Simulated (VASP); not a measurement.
A run of VASP 6.6.1 is set up as follows.

Contents of POSCAR:

```
SI
1.0
    0.0537972800      3.1069428300      3.0621982600
    3.1856608000     -0.0425768100      3.1585723400
    3.1673373000      3.1849944200     -0.0242543100
I S
1 1
Direct
    0.9868900000      0.9925420000      0.0041790000
    0.2586470000      0.2431920000      0.2302480000
```

File INCAR.step1:

```
SYSTEM = SI
  PREC = Accurate
  ENCUT = 520
  ISMEAR = -5
  SIGMA = 0.1
  LREAL = .False.
  LASPH = .True.
  NELM = 100
  GGA = PE
  ALGO = Normal
  EDIFF = 1E-4
  LWAVE = .True.
  LCHARG = .False.
```

Contents of INCAR.step2:

```
SYSTEM = SI
  PREC = Accurate
  ENCUT = 520
  EDIFF = 1E-6
  ISMEAR = -1
  SIGMA = 0.1
  LREAL = .False.
  LASPH = .True.
  NELM = 100
  ALGO = Normal
  ISIF = 2
  LWAVE = .False.
  LCHARG = .False.
  METAGGA = R2SCAN
  LMIXTAU = .True.
  LORBIT = 10
  ISTART = 1
```

File KPOINTS:

```
Automatic mesh
0
Gamma
  5 5 5
  0 0.5 0
```

Potentials or basis: VASP PAW PBE potentials, release 64 (I, S).

Command:

```console
$ cat potpaw_PBE.64/I/POTCAR potpaw_PBE.64/S/POTCAR > POTCAR
$ cp INCAR.step1 INCAR
$ mpirun -np 1 vasp_std > vasp.out
$ cp INCAR.step2 INCAR
$ mpirun -np 1 vasp_std > vasp.out
```

**Question.** What does it give for the band gap on the k mesh?

**Answer.** None (metal or under the smearing width).

**Question.** Estimate the largest force.

**Answer.** 0.906 eV/Å.

Forces in eV/Å, atoms in the order of the input:
```
I    0.716 -0.245 -0.498
S   -0.716  0.245  0.498
```

Caveat: the PAW data sets were made with another functional, which shifts forces and pressure a little; an odd number of electrons without spin polarisation forces a metal; a magnetic or distorted state may lie lower; tetrahedron occupations give inexact forces and stress in metals. Spin-orbit coupling is left out, which matters for the levels of I.

Timing: the r2SCAN single point behind this (2 atoms in its input) took 87 s of wall time on one MPI rank of Intel Xeon Platinum 8488C (Sapphire Rapids). The host was shared with other jobs, which can slow a run.
